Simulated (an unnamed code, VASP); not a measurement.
# Al5Ga3As8: VASP beside the unnamed code

Aim: how closely do two programs agree when they are given the same cell, functional and k mesh? The cell is taken from a series of runs on this material, whose earlier steps may have relaxed, scaled, displaced or heated it; both programs get it as it stands.

Method: plane waves, with VASP 6.6.1 beside it; r2SCAN, in the unnamed code.

## (1) Starting point

Symmetry: R3m, No. 160, trigonal system. The conventional cell has a = 8.001 Å, b = 8.001 Å, c = 19.598 Å, α = 90.00°, β = 90.00°, γ = 120.00°. Nearest to As lie 1 Al at 2.45 Å and 3 Ga at 2.45 Å. As has 2 Al at 2.45 Å and 2 Ga at 2.45 Å nearest. As has 3 Al at 2.45 Å and 1 Ga at 2.45 Å nearest. Nearest to As lie 4 Al at 2.45 Å. Nearest to Ga lie 4 As at 2.45 Å. Nearest to Al lie 4 As at 2.45 Å. Farther neighbours are not listed.

## (2) the unnamed code: relaxation of cell and atoms, r2SCAN

The unnamed code runs on its PAW soft_1 files.

The relaxed volume is the usual yardstick between codes: in a stiff, nearly cubic crystal its relative difference is about their pressure difference at one cell divided by the bulk modulus.

The input, input.yaml:

```yaml
crystal:
  lattice:
    - [0.0, 5.657375, 5.657375]
    - [5.657375, 0.0, 5.657375]
    - [5.657375, 5.657375, 0.0]
  atoms:
    - { symbol: As, position: [0.375, 0.375, 0.375] }
    - { symbol: As, position: [0.375, 0.375, 0.875] }
    - { symbol: As, position: [0.375, 0.875, 0.375] }
    - { symbol: As, position: [0.375, 0.875, 0.875] }
    - { symbol: As, position: [0.875, 0.375, 0.375] }
    - { symbol: As, position: [0.875, 0.375, 0.875] }
    - { symbol: As, position: [0.875, 0.875, 0.375] }
    - { symbol: As, position: [0.875, 0.875, 0.875] }
    - { symbol: Ga, position: [0.5, 0.0, 0.5] }
    - { symbol: Ga, position: [0.5, 0.5, 1.0] }
    - { symbol: Ga, position: [0.5, 0.5, 0.5] }
    - { symbol: Al, position: [0.0, 0.0, 0.0] }
    - { symbol: Al, position: [0.0, 0.0, 0.5] }
    - { symbol: Al, position: [0.0, 0.5, 0.0] }
    - { symbol: Al, position: [0.0, 0.5, 0.5] }
    - { symbol: Al, position: [0.5, 0.0, 0.0] }
kpoints:
  mp_grid: { grid: [4, 4, 4] }
scf:
  occupations: { method: fermi_dirac, width: 0.02 }
hamiltonian:
  xc: r2scan
  pseudopotentials: { kind: paw, paw: { folder: soft_1 } }
basis:
  ecutwfc: 600
output:
  forces: true
  stress: true
relax:
  f_tol: 0.005
  max_steps: 70
  cell: { stress_tol: 0.02, p_target: 0 }
```

The run is started by

```sh
dft run input.yaml --threads 4 --pin off --max-ram 10240MiB --backend cpu --events-out ev --progress --plain --runs-dir out
```

Numbers of over 12 decimals in the logs are rounded to 6 here.

Log:

```text
Engine: dft, aarch64-unknown-linux-gnu
Pseudopotentials: kind: paw
Pseudopotential: As, paw, valence charge 15, recommended cutoff 500 eV (meta_gga), soft_1/As.paw
Pseudopotential: Ga, paw, valence charge 13, recommended cutoff 500 eV (meta_gga), soft_1/Ga.paw
Pseudopotential: Al, paw, valence charge 3, recommended cutoff 500 eV (meta_gga), soft_1/Al.paw
Functional definition: r2SCAN
  parameter k0 = 0.174
  parameter k1 = 0.065
  parameter a1 = 4.9479
  exchange = r2scan_x(k0 = k0, k1 = k1, a1 = a1)
  correlation = r2scan_c
Crystal: 16 atoms, lattice volume = 362.139 Å³
Basis set: ecut = 600 eV, 12039 PW (Γ), exchange–correlation on 256×256×256 points (64 copies of the dense FFT grid, shifted against one another)
Bands: 105, of which v1, the nominal top of the filled ones, is band 87 counted from 1 (86 counted from 0)
Symmetry: 6 space group operations
Space group: R3m (ITA 160), of the structure as read, at distance tolerance 7.1e-5 Å
k-points: 13 of 64 (time reversal used)
Non-local potential: As, projectors of the file, l = 0: 2, l = 1: 2, l = 2: 3, l = 3: 1
Non-local potential: Ga, projectors of the file, l = 0: 2, l = 1: 2, l = 2: 3, l = 3: 1
Non-local potential: Al, projectors of the file, l = 0: 2, l = 1: 2, l = 2: 1
PAW form: soft (Blöchl's): semilocal exchange-correlation on the pseudo side does not see the compensation charge
PAW frozen core: As, regenerated for the run's functional (the file was generated under x = pbe(κ = 0.804, μ = 0.219515), c = pbe(β = 0.066725))
PAW frozen core: Ga, regenerated for the run's functional (the file was generated under x = pbe(κ = 0.804, μ = 0.219515), c = pbe(β = 0.066725))
PAW frozen core: Al, regenerated for the run's functional (the file was generated under x = pbe(κ = 0.804, μ = 0.219515), c = pbe(β = 0.066725))
PAW one-centre angular grid: As, 590 points (default); XC on 160 Gauss nodes
PAW one-centre angular grid: Ga, 590 points (default); XC on 160 Gauss nodes
PAW one-centre angular grid: Al, 302 points (default); XC on 160 Gauss nodes
Initial density: superposition of atomic densities (chi_scale 0.1, normalization cell, long waves kept (reshape's long-wave potential 0.03 eV rms))
Initial wavefunctions: pseudopotential atomic-orbital guess
Functional: x = r2scan, c = r2scan; τ floored in thin density (d = 2e-4 eV/Å³)
SCF iter   1: F=—  HF=-52998.680676 eV  |F-HF|=—  |Δ(HF+E_count)|=         —  Δρ=4.47e-2  dr2=5.58e0  dr2_τ=7.51e-2  ethr=3.10e-3  ⟨swp⟩=6.2  Hψ=5287  notcnv=0  defer=11
preconditioner: auto → Resta (q_TF=auto, 2.415 Å⁻¹)  ε∞=3.2  [insulator: Δε(μ)=1.451 eV  Ē_g=12.822 eV  σ=0.020 eV  W_gap=1.00  n_scr=64 (ndim 8)  ℏωp=18.9 eV  f_vac=0.000  D(μ)=0.00/eV (n_scr^D=0)  ε∞_Penn≈3.2]
SCF iter   2: F=—  HF=-52998.477666 eV  |F-HF|=—  |Δ(HF+E_count)|=   2.03e-1  Δρ=2.47e-2  dr2=1.79e0  dr2_τ=1.09e-2  ethr=3.10e-3  ⟨swp⟩=2.5  Hψ=1667  notcnv=0  defer=153
SCF iter   3: F=—  HF=-52998.639068 eV  |F-HF|=—  |Δ(HF+E_count)|=   1.61e-1  Δρ=5.85e-3  dr2=1.30e-1  dr2_τ=1.75e-3  ethr=1.03e-3  ⟨swp⟩=2.6  Hψ=1920  notcnv=0  defer=127
automatic band count: iteration 3 solves 103 bands in place of 105: the levels show a gap, and the empty bands left out lie too high to hold charge; the band table lists the bands solved (type scf.n_extra_bands for more)
SCF iter   4: F=—  HF=-52998.534462 eV  |F-HF|=—  |Δ(HF+E_count)|=   1.05e-1  Δρ=2.46e-3  dr2=1.52e-2  dr2_τ=1.47e-4  ethr=7.45e-5  ⟨swp⟩=3.1  Hψ=2506  notcnv=0  defer=88
automatic band count: iteration 4 solves 100 bands in place of 103: the levels show a gap, and the empty bands left out lie too high to hold charge; the band table lists the bands solved (type scf.n_extra_bands for more)
SCF iter   5: F=—  HF=-52998.542366 eV  |F-HF|=—  |Δ(HF+E_count)|=   7.90e-3  Δρ=5.83e-4  dr2=1.53e-3  dr2_τ=4.00e-5  ethr=8.74e-6  ⟨swp⟩=2.1  Hψ=2426  notcnv=0  defer=88
SCF iter   6: F=—  HF=-52998.540503 eV  |F-HF|=—  |Δ(HF+E_count)|=   1.86e-3  Δρ=1.83e-4  dr2=1.01e-4  dr2_τ=2.62e-6  ethr=8.79e-7  ⟨swp⟩=2.0  Hψ=2422  notcnv=0  defer=88
SCF iter   7: F=—  HF=-52998.540551 eV  |F-HF|=—  |Δ(HF+E_count)|=   4.86e-5  Δρ=7.53e-5  dr2=1.74e-5  dr2_τ=2.65e-7  ethr=5.79e-8  ⟨swp⟩=2.0  Hψ=1823  notcnv=0  defer=88
SCF iter   8: F=—  HF=-52998.540636 eV  |F-HF|=—  |Δ(HF+E_count)|=   8.51e-5  Δρ=1.23e-5  dr2=8.75e-7  dr2_τ=8.41e-9  ethr=1.00e-8  ⟨swp⟩=2.0  Hψ=2405  notcnv=0  defer=88
SCF iter   9: F=—  HF=-52998.540637 eV  |F-HF|=—  |Δ(HF+E_count)|=   2.73e-7  Δρ=3.74e-6  dr2=5.84e-8  dr2_τ=1.35e-9  ethr=5.75e-11  ⟨swp⟩=5.0  Hψ=4930  notcnv=0
SCF iter  10: F=-52998.540637 eV  HF=-52998.540637 eV  |F-HF|=3.57e-9  |Δ(HF+E_count)|=   9.98e-9  Δρ=1.66e-6  dr2=1.25e-8  dr2_τ=1.64e-10  ethr=3.36e-11  ⟨swp⟩=4.0  Hψ=4020  notcnv=0
SCF 1 converged in 10 iterations: F = -52998.540637 eV  dr2 = 1.25e-8
[...]
SCF iter   5: F=—  HF=-52998.548041 eV  |F-HF|=—  |Δ(HF+E_count)|=   1.36e-6  Δρ=2.45e-5  dr2=2.79e-6  dr2_τ=1.96e-8  ethr=5.33e-9  ⟨swp⟩=2.0  Hψ=2286  notcnv=0
SCF iter   6: F=-52998.548041 eV  HF=-52998.548041 eV  |F-HF|=3.02e-7  |Δ(HF+E_count)|=   4.74e-7  Δρ=1.08e-5  dr2=4.81e-7  dr2_τ=4.21e-9  ethr=6.28e-10  ⟨swp⟩=4.2  Hψ=4227  notcnv=0
SCF 2 converged in 6 iterations: F = -52998.548041 eV  dr2 = 4.81e-7
relax step   2: F+E_penalty+E_count = -52998.54804088 eV  Δ(F+E_penalty+E_count) = -7.404e-3 eV  max|allowed force component| = 1.343e-2 eV/Å  Δτ_max = 0.0083 Å  P = +0.012 GPa  Ω = 365.139 Å³  energy of the carried Pulay correction = -1.305e-4 eV  (6 SCF iters, dr2 threshold 1.09e-6 eV, accepted)
[...]
relax step   3: F+E_penalty+E_count = -52998.54816914 eV  Δ(F+E_penalty+E_count) = -1.283e-4 eV  max|allowed force component| = 2.327e-3 eV/Å  Δτ_max = 0.0017 Å  P = -0.008 GPa  Ω = 365.233 Å³  energy of the carried Pulay correction = -1.345e-4 eV  (6 SCF iters, dr2 threshold 1.13e-8 eV, accepted)
[...]
relax step   4: F+E_penalty+E_count = -52998.54829885 eV  Δ(F+E_penalty+E_count) = -1.297e-4 eV  max|allowed force component| = 2.332e-3 eV/Å  Δτ_max = 0.0000 Å  P = -0.007 GPa  Ω = 365.233 Å³  stress off target by 9.63e-3 GPa  SCF on the basis re-selected at this cell (its energy is not comparable with the rows above)  (5 SCF iters)
basis re-selected at this cell: Δ(F+E_penalty+E_count) = -1.297e-4 eV, ΔP = +0.000 GPa vs the last step (what re-selecting the basis moved, of the pressure what is left beyond the Pulay correction that the steps carried, after the strain that the cell walked since its last selection, with what the two solves' SCF thresholds leave and, on support functions, any second-order correction that the steps lacked; it is no measure of the basis error at this ecutwfc). The dense FFT grid was sized anew with the basis: this SCF ran on 72×72×72 points, the steps before it on 64×64×64, so part of this shift can come from that change (see relax.cell in the input reference). [rest of the remark cut]
SCF converged after 5 iterations
Free energy (F): -52998.548299 eV
Harris-Foulkes:  -52998.548299 eV  (|F-HF|=2.47e-10)
Internal energy: -52998.548299 eV  (E = F + TS)
E sigma→0 (E₀):  -52998.548299 eV
Fermi energy:    7.215190 eV
--- Per-component energies (eV) ---
  E_band       = -2465.291651
  E_kinetic    = 1231.863231
  E_local      = -24222.884978  (includes V_loc(G=0)·N_el)
  E_nonlocal   = -3370.377736
  E_hartree    = 13539.764915
  E_xc         = -878.628928
  E_vxc        = -958.367851  (∫ρ·V_xc dr)
  E_paw        = -24592.684529  (= ΣΔE_a)
  E_vpaw       = -2272.723794  (= ΣTr[D̂ρ^β])
  E_aug_tail   = 0.000076  (compensation charges beyond the density's cutoff)
  E_vtau       = 47.669659  (kinetic-family band-sum trace: ∫τ·v_τ [+ j·A + Jᵃ·Aᵃ] dr)
  E_ewald      = -14691.681459
  E_core_change = -13.918891  (= ΣΔE_core)
  E_smearing   = -0.000000  (= −TS)
  E_closure    = 0.000000  (closes the sum)
  Σ components = -52998.548299   (vs F -52998.548299, Δ=0.00e0)
--- Forces (eV/Å), atoms counted from 1 ---
  atom   1  As    -0.00011347     0.00011347     0.00011347
  atom   2  As     0.00075384    -0.00075384    -0.00135388
  atom   3  As     0.00075384    -0.00135388    -0.00075384
  atom   4  As     0.00135388    -0.00075384    -0.00075384
  atom   5  As    -0.00233252     0.00095573     0.00095573
  atom   6  As    -0.00095573     0.00233252     0.00095573
  atom   7  As    -0.00095573     0.00095573     0.00233252
  atom   8  As    -0.00064377     0.00064377     0.00064377
  atom   9  Ga    -0.00002808     0.00002808    -0.00017978
  atom  10  Ga    -0.00002808    -0.00017978     0.00002808
  atom  11  Ga     0.00017978     0.00002808     0.00002808
  atom  12  Al    -0.00029964    -0.00145411    -0.00145411
  atom  13  Al     0.00145411     0.00029964    -0.00145411
  atom  14  Al     0.00145411    -0.00145411     0.00029964
  atom  15  Al     0.00135402    -0.00135402    -0.00135402
  atom  16  Al    -0.00194841     0.00194841     0.00194841
  max |Σ_I F_I| component: 1.85e-6 eV/Å
--- Stress (GPa, compression-positive) ---
       -0.007329      -0.002303      -0.002303
       -0.002303      -0.007329       0.002303
       -0.002303       0.002303      -0.007329
  P = ⅓ Tr σ = -0.0073 GPa (-0.073 kbar)
--- Relaxed structure (3 steps of the walk, 3 accepted, 1 SCFs on fresh bases) ---
  F+E_penalty+E_count = -52998.54829885 eV   max|allowed force component| = 2.332e-3 eV/Å   (the final SCF, on the basis selected at the relaxed cell)
  cell:  # Å, volume = 365.2328 Å³
    - [0.000536973, 5.673173, 5.673173]
    - [5.673710, -1.8431436932253575e-18, 5.673710]
    - [5.673710, 5.673710, -4.2825985813177425e-18]
  atoms:
    - { symbol: As, position: [0.374399, 0.375200, 0.375200] }
    - { symbol: As, position: [0.374709, 0.374577, 0.875357] }
    - { symbol: As, position: [0.374709, 0.875357, 0.374577] }
    - { symbol: As, position: [0.374709, 0.875357, 0.875357] }
    - { symbol: As, position: [0.875600, 0.374768, 0.374768] }
    - { symbol: As, position: [0.875600, 0.374768, 0.874864] }
    - { symbol: As, position: [0.875600, 0.874864, 0.374768] }
    - { symbol: As, position: [0.875261, 0.874913, 0.874913] }
    - { symbol: Ga, position: [0.500303, -0.000315324, 0.500006] }
    - { symbol: Ga, position: [0.500303, 0.500006, 0.999685] }
    - { symbol: Ga, position: [0.500303, 0.500006, 0.500006] }
    - { symbol: Al, position: [-0.00048995, 1.0362655107291067e-5, 1.0362655107291148e-5] }
    - { symbol: Al, position: [-0.00048995, 1.0362655107252388e-5, 0.500469] }
    - { symbol: Al, position: [-0.00048995, 0.500469, 1.036265510717671e-5] }
    - { symbol: Al, position: [-0.00107247, 0.500357, 0.500357] }
    - { symbol: Al, position: [0.501048, -0.000349416, -0.000349416] }
```

Together with a second run for the bands and any earlier pass of the relaxation (not shown), it took 3 min on 4 threads of Arm Neoverse V2, shared host.

The column dr2 measures how far the density is from self-consistency, as an energy; F and HF (Harris–Foulkes) agree once it is small.

(Continued in part 2 of 2.)

[Lines on the potential files, build, host, timing and source positions are cut from VASP's logs without a mark.]

[Logs are printed without paths, hosts, clocks, repeated set-up lines and the standing remarks that a program may print on its own settings, such as how far it seeks lower states.]

[Hosts, paths, dates, database ids (printed as entryN), source tags and the programs' standing remarks are cut or masked in the printed files.]

[VASP runs that did not converge can be left out without a line of their own.]
